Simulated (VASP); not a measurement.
These are LDA (Ceperley-Alder, Perdew-Zunger), VASP's LDA PAW potentials (set 64) (plane waves; VASP 6.6.1) values and carry that method's errors.

VASP ran on this input.

File KPOINTS:
```
Automatic
0
G
  7 7 2
```

**INCAR**
```
SYSTEM = MoS2
PREC = Accurate
ENCUT = 400
EDIFF = 1E-6
NELM = 100
ALGO = Normal
LREAL = .FALSE.
LASPH = .TRUE.
ISMEAR = 0
SIGMA = 0.05
LMAXMIX = 4
LWAVE = .FALSE.
LCHARG = .FALSE.
IBRION = 2
ISIF = 3
NSW = 60
EDIFFG = -0.02
```

POSCAR:
```
MoS2
1
    1.5628557173    -2.7069452403     0.0000000000
    1.5628557173     2.7069452403     0.0000000000
    0.0000000000    -0.0000000000    12.1164538481
Mo S
2 4
Direct
  0.3333330000   0.6666670000   0.2500000000
  0.6666670000   0.3333330000   0.7500000000
  0.3333330000   0.6666670000   0.8780746712
  0.6666670000   0.3333330000   0.3780746712
  0.6666670000   0.3333330000   0.1219253288
  0.3333330000   0.6666670000   0.6219253288
```

POTCAR, in this order: Mo_sv S (LDA.64 set). Program: vasp_std.

Output

**OUTCAR**
```
 ion  position               nearest neighbor table
   1  0.333  0.667  0.250-   4 2.38   5 2.38   4 2.38   5 2.38   4 2.38   5 2.38
   2  0.667  0.333  0.750-   3 2.38   6 2.38   3 2.38   6 2.38   3 2.38   6 2.38
   3  0.333  0.667  0.878-   2 2.38   2 2.38   2 2.38
   4  0.667  0.333  0.378-   1 2.38   1 2.38   1 2.38
   5  0.667  0.333  0.122-   1 2.38   1 2.38   1 2.38
   6  0.333  0.667  0.622-   2 2.38   2 2.38   2 2.38
  LATTYP: Found a hexagonal cell.
 ALAT       =     3.1257112034
 C/A-ratio  =     3.8763830244
 Subroutine PRICEL returns:
 Original cell was already a primitive cell.
 Subroutine GETGRP returns: Found 24 space group operations
The static configuration has the point symmetry D_3d.
 The point group associated with its full space group is D_6h.
The dynamic configuration has the point symmetry D_3d.
 Subroutine INISYM returns: Found 24 space group operations
 Subroutine IBZKPT returns following result:
 Found     16 irreducible k-points:

 Following reciprocal coordinates:
            Coordinates               Weight
  0.000000  0.000000  0.000000      1.000000
  0.142857  0.000000  0.000000      6.000000
  0.285714  0.000000  0.000000      6.000000
  0.428571  0.000000  0.000000      6.000000
  0.142857  0.142857  0.000000      6.000000
  0.285714  0.142857  0.000000     12.000000
  0.428571  0.142857  0.000000      6.000000
  0.285714  0.285714  0.000000      6.000000
  0.000000  0.000000  0.500000      1.000000
  0.142857  0.000000  0.500000      6.000000
  0.285714  0.000000  0.500000      6.000000
  0.428571  0.000000  0.500000      6.000000
  0.142857  0.142857  0.500000      6.000000
  0.285714  0.142857  0.500000     12.000000
  0.428571  0.142857  0.500000      6.000000
  0.285714  0.285714  0.500000      6.000000
   k-points           NKPTS =     16   k-points in BZ     NKDIM =     16   number of bands    NBANDS=     31
   number of dos      NEDOS =    301   number of ions     NIONS =      6
   total plane-waves  NPLWV =  32000
   dimension x,y,z NGX =    20 NGY =   20 NGZ =   80
   dimension x,y,z NGXF=    40 NGYF=   40 NGZF=  160
   ions per type =               2   4
   PREC   = accura    normal or accurate (medium, high low for compatibility)
   ISTART =      0    job   : 0-new  1-cont  2-samecut
   ICHARG =      2    charge: 1-file 2-atom 10-const
   ISPIN  =      1    spin polarized calculation?
   LNONCOLLINEAR =      F non collinear calculations
   LSORBIT =      F    spin-orbit coupling
   INIWAV =      1    electr: 0-lowe 1-rand  2-diag
   ENCUT  =  400.0 eV  29.40 Ry    5.42 a.u.   5.10  5.10 19.76*2*pi/ulx,y,z
   NELM   =    100;   NELMIN=  2; NELMDL= -5     # of ELM steps
   EDIFF  = 0.1E-05   stopping-criterion for ELM
   LREAL  =      F    real-space projection
   NLSPLINE    = F    spline interpolate recip. space projectors
   LMAXMIX     =    4 max onsite mixed and CHGCAR
   VOSKOWN=      0    Vosko Wilk Nusair interpolation
   EDIFFG = -.2E-01   stopping-criterion for IOM
   NSW    =     60    number of steps for IOM
   NBLOCK =      1;   KBLOCK =     60    inner block; outer block
   IBRION =      2    ionic relax: 0-MD 1-quasi-New 2-CG
   NFREE  =      1    steps in history (QN), initial steepest desc. (CG)
   ISIF   =      3    stress and relaxation
   ISYM   =      2    0-nonsym 1-usesym 2-fastsym
   TEIN   =    0.0    initial temperature
   TEBEG  =    0.0;   TEEND  =   0.0 temperature during run
   SMASS  =  -3.00    Nose mass-parameter (am)
   PSTRESS=    0.0 pullay stress
   NELECT =      52.0000    total number of electrons
   EFERMI =   0.00;   METHOD = LEGACY
   ISMEAR =     0;   SIGMA  =   0.05  broadening in eV -4-tet -1-fermi 0-gaus
   IALGO  =     38    algorithm
   LDIAG  =      T    sub-space diagonalisation (order eigenvalues)
   IMIX   =      4    mixing-type and parameters
...
```

### OSZICAR
```
       N       E                     dE             d eps       ncg     rms          rms(c)
DAV:   1     0.406188269060E+03    0.40619E+03   -0.26085E+04  1128   0.131E+03
DAV:   2    -0.283716000748E+02   -0.43456E+03   -0.42429E+03  1211   0.380E+02
DAV:   3    -0.513698226643E+02   -0.22998E+02   -0.22879E+02  1279   0.763E+01
DAV:   4    -0.518021295835E+02   -0.43231E+00   -0.43141E+00  1189   0.107E+01
DAV:   5    -0.518146790508E+02   -0.12549E-01   -0.12544E-01  1262   0.165E+00    0.377E+01
DAV:   6    -0.496392707016E+02    0.21754E+01   -0.19733E+01  1148   0.255E+01    0.127E+01
DAV:   7    -0.492596781457E+02    0.37959E+00   -0.83334E+00  1119   0.158E+01    0.903E+00
DAV:   8    -0.489553128321E+02    0.30437E+00   -0.13707E+00  1197   0.691E+00    0.270E+00
DAV:   9    -0.489644783022E+02   -0.91655E-02   -0.13973E-01  1357   0.171E+00    0.118E+00
DAV:  10    -0.489560886720E+02    0.83896E-02   -0.53614E-02  1203   0.137E+00    0.217E-01
DAV:  11    -0.489560588050E+02    0.29867E-04   -0.25493E-03  1229   0.277E-01    0.136E-01
DAV:  12    -0.489560392107E+02    0.19594E-04   -0.20197E-04  1168   0.703E-02    0.667E-02
DAV:  13    -0.489560175877E+02    0.21623E-04   -0.17957E-04  1278   0.745E-02    0.196E-02
DAV:  14    -0.489560171927E+02    0.39503E-06   -0.19706E-05  1201   0.283E-02    0.107E-02
DAV:  15    -0.489560167710E+02    0.42169E-06   -0.15729E-06   860   0.824E-03
   1 F= -.48956017E+02 E0= -.48956017E+02  d E =-.489560E+02
       N       E                     dE             d eps       ncg     rms          rms(c)
DAV:   1    -0.489637904911E+02   -0.77733E-02   -0.21252E-01  1048   0.365E+00    0.982E-01
DAV:   2    -0.489577843146E+02    0.60062E-02   -0.33256E-02  1142   0.133E+00    0.267E-01
DAV:   3    -0.489567293515E+02    0.10550E-02   -0.49753E-03  1162   0.334E-01    0.111E-01
DAV:   4    -0.489565615788E+02    0.16777E-03   -0.11170E-03  1143   0.226E-01    0.110E-01
DAV:   5    -0.489565708305E+02   -0.92517E-05   -0.11592E-04  1325   0.648E-02    0.836E-02
DAV:   6    -0.489565612849E+02    0.95456E-05   -0.97497E-05  1154   0.467E-02    0.164E-02
DAV:   7    -0.489565610080E+02    0.27692E-06   -0.12201E-05  1191   0.240E-02    0.595E-03
DAV:   8    -0.489565609397E+02    0.68261E-07   -0.66344E-07   713   0.452E-03
   2 F= -.48956561E+02 E0= -.48956561E+02  d E =-.544169E-03
       N       E                     dE             d eps       ncg     rms          rms(c)
DAV:   1    -0.489565756526E+02   -0.14645E-04   -0.39301E-04  1104   0.157E-01    0.420E-02
DAV:   2    -0.489565644636E+02    0.11189E-04   -0.65200E-05  1185   0.585E-02    0.123E-02
DAV:   3    -0.489565623799E+02    0.20837E-05   -0.10263E-05  1005   0.152E-02    0.480E-03
DAV:   4    -0.489565620427E+02    0.33722E-06   -0.21085E-06   735   0.102E-02
   3 F= -.48956562E+02 E0= -.48956562E+02  d E =-.545272E-03
       N       E                     dE             d eps       ncg     rms          rms(c)
DAV:   1    -0.489565553654E+02    0.70145E-05   -0.61408E-02   992   0.985E-01    0.209E-01
DAV:   2    -0.489567377676E+02   -0.18240E-03   -0.29660E-03  1175   0.271E-01    0.145E-01
DAV:   3    -0.489567306622E+02    0.71054E-05   -0.43968E-05  1224   0.384E-02    0.910E-02
DAV:   4    -0.489567262470E+02    0.44152E-05   -0.46211E-05  1093   0.322E-02    0.206E-02
DAV:   5    -0.489567252061E+02    0.10408E-05   -0.10423E-05  1114   0.171E-02    0.880E-03
DAV:   6    -0.489567249555E+02    0.25065E-06   -0.46036E-07   636   0.393E-03
   4 F= -.48956725E+02 E0= -.48956725E+02  d E =-.162913E-03
       N       E                     dE             d eps       ncg     rms          rms(c)
DAV:   1    -0.489567673176E+02   -0.42111E-04   -0.70232E-03  1006   0.332E-01    0.720E-02
DAV:   2    -0.489567871689E+02   -0.19851E-04   -0.33420E-04  1161   0.915E-02    0.500E-02
DAV:   3    -0.489567863507E+02    0.81820E-06   -0.50856E-06  1006   0.132E-02
   5 F= -.48956786E+02 E0= -.48956786E+02  d E =-.224308E-03
       N       E                     dE             d eps       ncg     rms          rms(c)
DAV:   1    -0.489598331932E+02   -0.30460E-02   -0.11544E-01  1000   0.222E+00    0.423E-01
DAV:   2    -0.489578764962E+02    0.19567E-02   -0.20183E-02  1124   0.897E-01    0.301E-01
DAV:   3    -0.489573292933E+02    0.54720E-03   -0.18913E-03  1096   0.249E-01    0.899E-02
DAV:   4    -0.489572168859E+02    0.11241E-03   -0.68959E-04  1133   0.127E-01    0.428E-02
DAV:   5    -0.489572148169E+02    0.20690E-05   -0.32576E-05  1262   0.356E-02    0.353E-02
DAV:   6    -0.489572160014E+02   -0.11845E-05   -0.11000E-05  1008   0.150E-02    0.155E-02
DAV:   7    -0.489572142313E+02    0.17702E-05   -0.59263E-06   995   0.114E-02    0.452E-03
DAV:   8    -0.489572141849E+02    0.46410E-07   -0.42605E-07   573   0.353E-03
   6 F= -.48957214E+02 E0= -.48957214E+02  d E =-.427834E-03
       N       E                     dE             d eps       ncg     rms          rms(c)
DAV:   1    -0.489779017757E+02   -0.20688E-01   -0.89876E-01  1000   0.620E+00    0.116E+00
DAV:   2    -0.489626872210E+02    0.15215E-01   -0.15332E-01  1124   0.247E+00    0.832E-01
DAV:   3    -0.489585695685E+02    0.41177E-02   -0.14214E-02  1090   0.683E-01    0.250E-01
DAV:   4    -0.489577042287E+02    0.86534E-03   -0.49581E-03  1147   0.343E-01    0.121E-01
DAV:   5    -0.489576928769E+02    0.11352E-04   -0.25880E-04  1228   0.102E-01    0.101E-01
DAV:   6    -0.489576983540E+02   -0.54771E-05   -0.75219E-05  1125   0.407E-02    0.372E-02
DAV:   7    -0.489576858421E+02    0.12512E-04   -0.44165E-05  1207   0.314E-02    0.111E-02
DAV:   8    -0.489576856117E+02    0.23043E-06   -0.30148E-06   899   0.835E-03
   7 F= -.48957686E+02 E0= -.48957686E+02  d E =-.899261E-03
       N       E                     dE             d eps       ncg     rms          rms(c)
DAV:   1    -0.489673706172E+02   -0.96848E-02   -0.26076E-01  1062   0.404E+00    0.112E+00
DAV:   2    -0.489596793997E+02    0.76912E-02   -0.64841E-02  1166   0.174E+00    0.443E-01
DAV:   3    -0.489577374449E+02    0.19420E-02   -0.99418E-03  1124   0.484E-01    0.111E-01
DAV:   4    -0.489575278486E+02    0.20960E-03   -0.15147E-03  1055   0.251E-01    0.110E-01
DAV:   5    -0.489575460457E+02   -0.18197E-04   -0.14510E-04  1229   0.715E-02    0.967E-02
DAV:   6    -0.489575367483E+02    0.92974E-05   -0.11311E-04  1107   0.487E-02    0.113E-02
DAV:   7    -0.489575362471E+02    0.50121E-06   -0.16980E-05  1125   0.278E-02    0.699E-03
DAV:   8    -0.489575362156E+02    0.31469E-07   -0.34245E-07   643   0.366E-03
   8 F= -.48957536E+02 E0= -.48957536E+02  d E =0.149396E-03
       N       E                     dE             d eps       ncg     rms          rms(c)
DAV:   1    -0.489619551475E+02   -0.44189E-02   -0.11105E-01  1062   0.264E+00    0.723E-01
DAV:   2    -0.489586953844E+02    0.32598E-02   -0.28512E-02  1166   0.115E+00    0.292E-01
DAV:   3    -0.489578257213E+02    0.86966E-03   -0.44360E-03  1116   0.323E-01    0.726E-02
DAV:   4    -0.489577367576E+02    0.88964E-04   -0.65341E-04  1055   0.163E-01    0.691E-02
DAV:   5    -0.489577437245E+02   -0.69670E-05   -0.60955E-05  1230   0.465E-02    0.628E-02
DAV:   6    -0.489577406934E+02    0.30311E-05   -0.44300E-05   980   0.305E-02    0.705E-03
DAV:   7    -0.489577404654E+02    0.22800E-06   -0.66211E-06   976   0.177E-02
   9 F= -.48957740E+02 E0= -.48957740E+02  d E =-.548537E-04
```

File OUTCAR:
```
------------------------ aborting loop because EDIFF is reached ----------------------------------------
  FORCE on cell =-STRESS in cart. coord.  units (eV):
  Direction    XX          YY          ZZ          XY          YZ          ZX
  --------------------------------------------------------------------------------------
  Total       -0.0151532     -0.0151532      0.0793758      0.0000000     -0.0000000      0.0000000
  in kB       -0.2392259     -0.2392258      1.2531186      0.0000000     -0.0000000      0.0000000
  external PRESSURE =       0.2582223 kB  Pullay stress =       0.0000000 kB
  volume of cell :      101.49
      direct lattice vectors                 reciprocal lattice vectors
     1.561187894 -2.704056487  0.000000000     0.320268945 -0.184907380 -0.000000000
     1.561187894  2.704056487  0.000000000     0.320268945  0.184907380  0.000000000
     0.000000000 -0.000000000 12.020032864    -0.000000000 -0.000000000  0.083194448
 POSITION                                       TOTAL-FORCE (eV/Angst)
 -----------------------------------------------------------------------------------
      1.56119      0.90135      3.00501         0.000000     -0.000000     -0.000000
      1.56119     -0.90135      9.01502        -0.000000      0.000000     -0.000000
      1.56119      0.90135     10.56878        -0.000000     -0.000000      0.013490
      1.56119     -0.90135      4.55877         0.000000      0.000000      0.013490
      1.56119     -0.90135      1.45125         0.000000      0.000000     -0.013490
      1.56119      0.90135      7.46127        -0.000000     -0.000000     -0.013490
 -----------------------------------------------------------------------------------
    total drift:                               -0.000211      0.001554     -0.000029
  FREE ENERGIE OF THE ION-ELECTRON SYSTEM (eV)
  ---------------------------------------------------
  free  energy   TOTEN  =       -48.9577404654 eV

  energy  without entropy=      -48.9577404654  energy(sigma->0) =      -48.95774047

 reached required accuracy - stopping structural energy minimisation
```
(Selected blocks of OUTCAR.)

**CONTCAR**
```
MoS2
   1.00000000000000
     1.5611878943690662   -2.7040564871092836    0.0000000000000000
     1.5611878943690662    2.7040564871092836    0.0000000000000000
     0.0000000000000000   -0.0000000000000000   12.0200328641369723
  Mo              S
     2     4
Direct
     0.3333330000000032    0.6666669999999968    0.2500000000000000
     0.6666669999999968    0.3333330000000032    0.7500000000000000
     0.3333330000000032    0.6666669999999968    0.8792641691107005
     0.6666669999999968    0.3333330000000032    0.3792641691107005
     0.6666669999999968    0.3333330000000032    0.1207358308892995
     0.3333330000000032    0.6666669999999968    0.6207358308892995
```

OUTCAR:
```
 val. band max:        8.1502685697   @ k =   0.0000   0.0000   0.0000

 cond. band min:       8.9969099924   @ k =   0.1429   0.1429   0.0000


 Fermi energy:         8.4526088373

 k-point     1 :       0.0000    0.0000    0.0000
  band No.  band energies     occupation
      1     -53.0488      2.00000
      2     -53.0488      2.00000
      3     -27.4439      2.00000
      4     -27.4434      2.00000
      5     -27.1540      2.00000
      6     -27.1540      2.00000
      7     -27.1537      2.00000
      8     -27.1537      2.00000
      9      -7.0983      2.00000
     10      -6.7353      2.00000
     11      -5.8389      2.00000
     12      -5.2364      2.00000
     13       0.8470      2.00000
     14       2.1045      2.00000
     15       4.2855      2.00000
     16       4.7057      2.00000
     17       4.7057      2.00000
     18       4.7216      2.00000
     19       4.7216      2.00000
     20       5.8605      2.00000
     21       5.8605      2.00000
     22       5.9213      2.00000
     23       5.9213      2.00000
     24       6.7268      2.00000
     25       7.0305      2.00000
     26       8.1503      2.00000
     27      10.2660      0.00000
     28      10.2661      0.00000
     29      10.2996      0.00000
     30      10.2996      0.00000
     31      10.4444      0.00000

 k-point     2 :       0.1429    0.0000    0.0000
  band No.  band energies     occupation
      1     -53.0393      2.00000
      2     -53.0393      2.00000
      3     -27.4258      2.00000
      4     -27.4256      2.00000
      5     -27.2438      2.00000
      6     -27.2437      2.00000
      7     -27.1741      2.00000
      8     -27.1739      2.00000
      9      -6.7717      2.00000
     10      -6.4147      2.00000
     11      -5.6817      2.00000
     12      -5.1310      2.00000
     13       1.1992      2.00000
     14       2.4309      2.00000
     15       3.7737      2.00000
     16       4.0653      2.00000
     17       4.1244      2.00000
...
```

The compound is MoS2 in the 2H layered structure. This run relaxes it. Symmetry was kept, so distortions that lower it aren't found. The start is the result of an earlier pass. The band edges printed are the extremes on the 7×7×2 mesh only. It holds neither K nor the true conduction band minimum between Γ and K, so the gap read from them is too wide; a band path or a denser mesh is needed for the gap.
